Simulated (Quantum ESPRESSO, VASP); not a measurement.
An input for Quantum ESPRESSO (LDA (PZ), GBRV 1.5 ultrasoft (LDA) pseudopotentials):

```
&CONTROL
   calculation = 'scf',
   prefix = 'Tc3N',
   outdir = './work',
   pseudo_dir = './',
   verbosity = 'high',
   tprnfor = .true.,
   tstress = .true.,
/
&SYSTEM
   ibrav = 4,
   celldm(1) = 5.28705662,
   celldm(3) = 2.5160359825,
   nat = 4,
   ntyp = 2,
   ecutwfc = 40,
   ecutrho = 320,
   occupations = 'smearing',
   smearing = 'gauss',
   degauss = 0.0036749,
/
&ELECTRONS
   conv_thr = 1.0d-10,
   mixing_beta = 0.7,
/
ATOMIC_SPECIES
Tc    97.9072  tc_lda_v1.uspp.F.UPF
N     14.0070  n_lda_v1.2.uspp.F.UPF
ATOMIC_POSITIONS {crystal}
Tc    0.00000000    0.00000000    0.50000000
Tc    0.66666667    0.33333333    0.80333000
Tc    0.66666667    0.33333333    0.19667000
N     0.00000000    0.00000000    0.00000000
K_POINTS {automatic}
14 14 5  0 0 0
```

### Question
Write the VASP files for the same calculation.

### Answer
One set of files, to which a larger NBANDS should be added (see below the files):

File KPOINTS:
```
K-points
0
G
  14 14 5
```

**INCAR**
```
SYSTEM = Tc3N
PREC = Accurate
ENCUT = 400
EDIFF = 1E-6
NELM = 100
ALGO = Normal
LREAL = .FALSE.
LASPH = .TRUE.
ISMEAR = 0
SIGMA = 0.05
LMAXMIX = 4
LWAVE = .FALSE.
LCHARG = .FALSE.
ISIF = 2
```

**POSCAR**
```
Tc3N
1
    2.7977900000     0.0000000000     0.0000000000
   -1.3988950000     2.4229570000     0.0000000000
    0.0000000000     0.0000000000     7.0393400000
Tc N
3 1
Direct
  0.0000000000   0.0000000000   0.5000000000
  0.6666670000   0.3333330000   0.8033300000
  0.6666670000   0.3333330000   0.1966700000
  0.0000000000   0.0000000000   0.0000000000
```

POTCAR, in this order: Tc_pv N (LDA.64 set). Program: vasp_std.

Without NBANDS, VASP takes 26 bands here, which is too few: the highest one is occupied at some k-points. Raise NBANDS in the INCAR until the top band is empty at every k-point.

The two runs describe the same crystal, functional and task. Each code takes its own potentials, basis and convergence tests.

Both runs use the Perdew-Zunger fit of the LDA.

The structure comes from a computed database's Tc3N entry (P-6m2); how it stands against other phases isn't given here. The cell was not relaxed at this level, and it may have been scaled.
